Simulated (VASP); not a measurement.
Input:

```xyz
8
Lattice="4.5122 0.0000 0.0000 0.0000 4.5122 0.0000 0.0000 0.0000 27.9801" Properties=species:S:1:pos:R:3 pbc="T T T"
Cl     0.0000     2.2561     9.1880
Cl     0.0000     2.2561    15.5944
Cl     2.2561     0.0000    12.3857
Cl     2.2561     0.0000    18.7921
K      2.2561     0.0000     9.2296
K      0.0000     2.2561    12.3895
K      2.2561     0.0000    15.5906
K      0.0000     2.2561    18.7505
```

All values below come from PBE GGA, VASP's PBE PAW potentials (set 64) (plane waves; VASP). Settings: PREC = Normal, 400 eV cut-off, 5×5×1 Γ-centred mesh, Gaussian smearing of 0.050 eV, potentials Cl K_sv.

Predict the energy per atom (σ→0), band gap (on the k-mesh) with the smallest direct gap where there is one.

```yaml
band gap (on the k-mesh): 4.90 eV
smallest direct gap (on the k-mesh): 4.90 eV
energy per atom (σ→0): -3367 meV/atom
```

The cell is a thin slab with vacuum, built from KCl (rock salt): (100) face.
